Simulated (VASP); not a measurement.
# TlCrCl3 (Pm-3m) in VASP: single point with PBE

Aim: the single point of TlCrCl3 with PBE.

Program: VASP 6.6.1. These are calculated values, not measurements. Logs are shortened: lines on timing, memory, paths and dates and some standing lists are left out, and cuts for length are marked.

### Step 1. The cell of the first run

The structure is cubic, space group Pm-3m (No. 221). Conventional cell: a = 4.817 Å, b = 4.817 Å, c = 4.817 Å, α = 90.00°, β = 90.00°, γ = 90.00°. Within 4.5 Å of Tl (site symmetry m-3m) lie 12 Cl at 3.41 Å and 8 Cr at 4.17 Å. Cr (site symmetry m-3m) has 6 Cl at 2.41 Å within 3.2 Å. Cl (site symmetry 4/mmm) has 2 Cr at 2.41 Å within 3.2 Å.

### Step 2. Single point, PBE

INCAR

```
PREC = Accurate ; ENCUT = 520
EDIFF = 1E-6 ; ISMEAR = 0
SIGMA = 0.08 ; LREAL = False
LASPH = True ; NELM = 80
ALGO = Normal ; ISIF = 2
LWAVE = False ; LCHARG = True
GGA = PE ; LELF = True
LVHAR = True ; NBANDS = 31
```

KPOINTS

```
regular mesh
0
Gamma
  6 6 6
```

POSCAR

```
TlCrCl3
1.0
    0.0000000000     -4.8165258900      0.0000000000
    0.0000000000      0.0000000000      4.8165258900
   -4.8165258900      0.0000000000      0.0000000000
Tl Cr Cl
1 1 3
Direct
    0.0000000000      0.0000000000      0.0000000000
    0.5000000000      0.5000000000      0.5000000000
    0.5000000000      0.5000000000      0.0000000000
    0.5000000000      0.0000000000      0.5000000000
    0.0000000000      0.5000000000      0.5000000000
```

Potentials or basis: VASP PAW PBE potentials, release 64 (Tl_d, Cr_pv, Cl).

On the command line:

```bash
$ cat potpaw_PBE.64/Tl_d/POTCAR potpaw_PBE.64/Cr_pv/POTCAR potpaw_PBE.64/Cl/POTCAR > POTCAR
$ mpirun -np 1 vasp_std > vasp.out
```

OUTCAR:

```text
PREC = Accurate
   ENCUT = 520
   EDIFF = 1E-6
   ISMEAR = 0
   LREAL = False
   LASPH = True
   NELM = 80
   ISIF = 2
   GGA = PE

 ion  position               nearest neighbor table
   1  0.000  0.000  0.000-
   2  0.500  0.500  0.500-   3 2.41   4 2.41   5 2.41   3 2.41   4 2.41   5 2.41
   3  0.500  0.500  0.000-   2 2.41   2 2.41
   4  0.500  0.000  0.500-   2 2.41   2 2.41
   5  0.000  0.500  0.500-   2 2.41   2 2.41

  LATTYP: Found a simple cubic cell.
 ALAT       =     4.8165258900

  Lattice vectors:

 A1 = (   0.0000000000,  -4.8165258900,   0.0000000000)
 A2 = (   0.0000000000,   0.0000000000,   4.8165258900)
 A3 = (  -4.8165258900,   0.0000000000,   0.0000000000)

Analysis of symmetry for initial positions (statically):
=====================================================================
 Subroutine PRICEL returns:
 Original cell was already a primitive cell.

 Routine SETGRP: Setting up the symmetry group for a
 simple cubic supercell.

 Subroutine GETGRP returns: Found 48 space group operations
 (whereof 48 operations were pure point group operations)
 out of a pool of 48 trial point group operations.

The static configuration has the point symmetry O_h .

Analysis of symmetry for dynamics (positions and initial velocities):
=====================================================================
 Subroutine PRICEL returns:
 Original cell was already a primitive cell.

 Routine SETGRP: Setting up the symmetry group for a
 simple cubic supercell.

 Subroutine GETGRP returns: Found 48 space group operations
 (whereof 48 operations were pure point group operations)
 out of a pool of 48 trial point group operations.

The dynamic configuration has the point symmetry O_h .

 Subroutine INISYM returns: Found 48 space group operations
 (whereof 48 operations are pure point group operations),
 and found     1 'primitive' translations

----------------------------------------------------------------------------------------

                                     Primitive cell

  volume of cell :     111.7382

  direct lattice vectors                    reciprocal lattice vectors
     0.000000000 -4.816525890  0.000000000     0.000000000 -0.207618525  0.000000000
     0.000000000  0.000000000  4.816525890     0.000000000  0.000000000  0.207618525
    -4.816525890  0.000000000  0.000000000    -0.207618525  0.000000000  0.000000000

  length of vectors
     4.816525890  4.816525890  4.816525890     0.207618525  0.207618525  0.207618525

  position of ions in fractional coordinates (direct lattice)
     0.000000000  0.000000000  0.000000000
     0.500000000  0.500000000  0.500000000
     0.500000000  0.500000000  0.000000000
     0.500000000  0.000000000  0.500000000
     0.000000000  0.500000000  0.500000000

  ion indices of the primitive-cell ions
   primitive index   ion index
                 1           1
                 2           2
                 3           3
                 4           4
                 5           5

----------------------------------------------------------------------------------------

 KPOINTS: regular mesh

Automatic generation of k-mesh.
 Grid dimensions read from file:
 generate k-points for:    6    6    6

 Generating k-lattice:

  Cartesian coordinates                     Fractional coordinates (reciprocal lattice)
     0.000000000 -0.034603087  0.000000000     0.166666667  0.000000000  0.000000000
     0.000000000  0.000000000  0.034603087     0.000000000  0.166666667  0.000000000
    -0.034603087  0.000000000  0.000000000     0.000000000  0.000000000  0.166666667

  Length of vectors
     0.034603087  0.034603087  0.034603087

  Shift w.r.t. Gamma in fractional coordinates (k-lattice)
     0.000000000  0.000000000  0.000000000

 Subroutine IBZKPT returns following result:
 ===========================================

 Found     20 irreducible k-points:

 Following reciprocal coordinates:
            Coordinates               Weight
  0.000000  0.000000  0.000000      1.000000
  0.166667  0.000000  0.000000      6.000000
  0.333333  0.000000  0.000000      6.000000
  0.500000  0.000000  0.000000      3.000000
  0.166667  0.166667  0.000000     12.000000
  0.333333  0.166667  0.000000     24.000000
[... 12 lines left out ...]
  0.500000  0.500000  0.333333      6.000000
  0.500000  0.500000  0.500000      1.000000
   k-points           NKPTS =     20   k-points in BZ     NKDIM =     20   number of bands    NBANDS=     31
   number of dos      NEDOS =    301   number of ions     NIONS =      5
   total plane-waves  NPLWV =  46656
   dimension x,y,z NGX =    36 NGY =   36 NGZ =   36
   dimension x,y,z NGXF=    72 NGYF=   72 NGZF=   72
   ions per type =               1   1   3
   NGX,Y,Z   is equivalent  to a cutoff of  12.43, 12.43, 12.43 a.u.
   NGXF,Y,Z  is equivalent  to a cutoff of  24.85, 24.85, 24.85 a.u.
 SYSTEM =  unknown system
   PREC   = accura    normal or accurate (medium, high low for compatibility)
   ISTART =      0    job   : 0-new  1-cont  2-samecut
   ICHARG =      2    charge: 1-file 2-atom 10-const
   ISPIN  =      1    spin polarized calculation?
   LNONCOLLINEAR =      F non collinear calculations
   LSORBIT =      F    spin-orbit coupling
   LASPH  =      T    aspherical Exc in radial PAW
   ENCUT  =  520.0 eV  38.22 Ry    6.18 a.u.   8.96  8.96  8.96*2*pi/ulx,y,z
   NELM   =     80;   NELMIN=  2; NELMDL= -5     # of ELM steps
   EDIFF  = 0.1E-05   stopping-criterion for ELM
   LREAL  =      F    real-space projection
   EDIFFG = 0.1E-04   stopping-criterion for IOM
   NSW    =      0    number of steps for IOM
   IBRION =     -1    ionic relax: 0-MD 1-quasi-New 2-CG
   NFREE  =      0    steps in history (QN), initial steepest desc. (CG)
   ISIF   =      2    stress and relaxation
   ISYM   =      2    0-nonsym 1-usesym 2-fastsym
   POTIM  = 0.5000    time-step for ionic-motion
   TEBEG  =    0.0;   TEEND  =   0.0 temperature during run
   PSTRESS=    0.0 pullay stress
   NELECT =      46.0000    total number of electrons
   NUPDOWN=      -1.0000    fix difference up-down
   EMIN   =  10.00;   EMAX   =-10.00  energy-range for DOS
   EFERMI =   0.00;   METHOD = LEGACY
   ISMEAR =     0;   SIGMA  =   0.08  broadening in eV -4-tet -1-fermi 0-gaus
   EFERMI_NEDOS =   21; number of points for ismear=-14 and -15
   IALGO  =     38    algorithm
   IMIX   =      4    mixing-type and parameters
     AMIX     =   0.40;   BMIX     =  1.00
     AMIX_MAG =   1.60;   BMIX_MAG =  1.00
  volume/ion in A,a.u.               =      22.35       150.81
  Fermi-wavevector in a.u.,A,eV,Ry     =   1.217849  2.301401 20.179574  1.483157
  Thomas-Fermi vector in A             =   2.353156
   LORBIT       =      0    0 simple, 1 ext, 2 COOP (PROOUT), +10 PAW based schemes
   GGA     = PE    functional components
   LHFCALC =     F    Hartree Fock is set to
   AEXX    =    0.0000 exact exchange contribution
   IVDW    =     0    specifies the selected vdW correction
   LEPSILON=     F    determine dielectric tensor
   LRPA    =     F    only Hartree local field effects (RPA)
 non-spin polarized calculation
 Gauss-broadening in eV      SIGMA  =   0.08
  energy-cutoff  :      520.00
  volume of cell :      111.74
 maximum number of plane-waves:      3028
 NGX is ok and might be reduce to    36
   NGX = 17   NGY = 17   NGZ = 17

 number of electron      46.0000011 magnetization

 Free energy of the ion-electron system (eV)
  ---------------------------------------------------
  ext. energy  EPLUGINS =         0.00000000
  ---------------------------------------------------
  free energy    TOTEN  =       -20.02096675 eV

  energy without entropy =      -19.98875056  energy(sigma->0) =      -20.00485865

 E-fermi :   5.3271     XC(G=0):  -9.6287

 val. band max:        5.3097133984   @ k =   0.3333   0.3333   0.3333
 cond. band min:       5.3361004610   @ k =   0.5000   0.3333   0.3333
 fundamental gap:      0.0263870627
 Fermi energy:         5.3271270635

 k-point     1 :       0.0000    0.0000    0.0000
  band No.  band energies     occupation
      1     -37.9332      2.00000
      2     -37.9332      2.00000
      3     -37.9332      2.00000
      4     -11.7697      2.00000
      5     -10.7556      2.00000
      6     -10.7556      2.00000
[... 23 lines left out ...]
     30       9.8069      0.00000
     31      10.7662      0.00000

 k-point     2 :       0.1667    0.0000    0.0000
  band No.  band energies     occupation
      1     -37.9335      2.00000
      2     -37.9332      2.00000
      3     -37.9332      2.00000
      4     -11.7052      2.00000
      5     -10.7969      2.00000
      6     -10.7506      2.00000
[... 23 lines left out ...]
     30       9.4520      0.00000
     31      11.1318      0.00000

 k-point     3 :       0.3333    0.0000    0.0000
  band No.  band energies     occupation
      1     -37.9341      2.00000
      2     -37.9332      2.00000
      3     -37.9332      2.00000
      4     -11.5464      2.00000
      5     -10.9098      2.00000
      6     -10.7407      2.00000
[... 23 lines left out ...]
     30      10.4206      0.00000
     31      12.0692      0.00000

 k-point     4 :       0.5000    0.0000    0.0000
  band No.  band energies     occupation
      1     -37.9343      2.00000
      2     -37.9332      2.00000
      3     -37.9332      2.00000
      4     -11.4340      2.00000
      5     -10.9994      2.00000
      6     -10.7358      2.00000
[... 499 lines left out ...]
     30      11.1939      0.00000
     31      11.4227      0.00000

 k-point    19 :       0.5000    0.5000    0.3333
  band No.  band energies     occupation
      1     -37.9343      2.00000
      2     -37.9343      2.00000
      3     -37.9340      2.00000
      4     -10.9919      2.00000
      5     -10.9554      2.00000
      6     -10.9554      2.00000
[... 23 lines left out ...]
     30      11.0648      0.00000
     31      11.0934      0.00000

 k-point    20 :       0.5000    0.5000    0.5000
  band No.  band energies     occupation
      1     -37.9343      2.00000
      2     -37.9343      2.00000
      3     -37.9343      2.00000
      4     -10.9531      2.00000
      5     -10.9531      2.00000
      6     -10.9531      2.00000
[... 23 lines left out ...]
     30      10.5654      0.00000
     31      10.5654      0.00000

------------------------ aborting loop because EDIFF is reached ----------------------------------------

  FORCE on cell =-STRESS in cart. coord.  units (eV):
  Direction    XX          YY          ZZ          XY          YZ          ZX
  --------------------------------------------------------------------------------------
  -------------------------------------------------------------------------------------
  Total        0.1044476      0.1044476      0.1044476      0.0000000      0.0000000      0.0000000
  in kB        1.4976394      1.4976394      1.4976394      0.0000000      0.0000000      0.0000000
  external PRESSURE =       1.4976394 kB  Pullay stress =       0.0000000 kB

 VOLUME and BASIS-vectors are now :
 -----------------------------------------------------------------------------
  energy-cutoff  :      520.00
  volume of cell :      111.74
      direct lattice vectors                 reciprocal lattice vectors
     0.000000000 -4.816525890  0.000000000     0.000000000 -0.207618525  0.000000000
     0.000000000  0.000000000  4.816525890     0.000000000  0.000000000  0.207618525
    -4.816525890  0.000000000  0.000000000    -0.207618525  0.000000000  0.000000000

 POSITION                                       TOTAL-FORCE (eV/Angst)
 -----------------------------------------------------------------------------------
      0.00000      0.00000      0.00000         0.000000      0.000000      0.000000
     -2.40826     -2.40826      2.40826         0.000000      0.000000      0.000000
      0.00000     -2.40826      2.40826         0.000000      0.000000      0.000000
     -2.40826     -2.40826      0.00000         0.000000      0.000000      0.000000
     -2.40826      0.00000      2.40826         0.000000      0.000000      0.000000
 -----------------------------------------------------------------------------------
    total drift:                               -0.000000     -0.000000      0.000000

  FREE ENERGIE OF THE ION-ELECTRON SYSTEM (eV)
  ---------------------------------------------------
  free  energy   TOTEN  =       -20.0209667458 eV

  energy  without entropy=      -19.9887505577  energy(sigma->0) =      -20.00485865
```

Wall time 45 s (1 thread of Intel Xeon Platinum 8259CL at 2.50GHz (Skylake/Cascade Lake), shared host); peak memory 0.24 GiB.

Results:

```
Free energy            : -20.0210 eV
Pressure               : 0.1 GPa
Band gap on the k mesh : zero (band 23 reaches 5.56 eV, above the bottom of band 24 at 4.48 eV)
```

Levels at points of the mesh, in eV from the Fermi level:
```csv
k point,band 18,band 19,band 20,band 21,band 22,band 23,band 24,band 25,band 26,band 27
"(0.00, 0.00, 0.00)",-3.87,-3.58,-3.58,-3.58,-0.85,-0.85,-0.85,-0.09,-0.09,3.26
"(0.50, 0.00, 0.00)",-4.04,-3.58,-3.58,-2.85,-0.83,-0.09,0.02,0.02,0.76,1.45
"(0.50, 0.50, 0.00)",-4.52,-4.52,-3.59,-2.97,0.03,0.03,0.23,0.37,2.31,2.50
"(0.50, 0.50, 0.50)",-5.46,-2.98,-2.98,-2.98,0.23,0.23,0.23,2.50,2.50,4.20
```

Caveat: spin-orbit coupling is left out, which moves the levels of the heavy elements; the run has no spin polarisation; semilocal functionals often make such compounds metallic where correlation or magnetic order opens a gap, which also shifts bond lengths. With open d or f shells a metallic result of PBE can be an artefact of self-interaction; +U or a hybrid may open a gap.
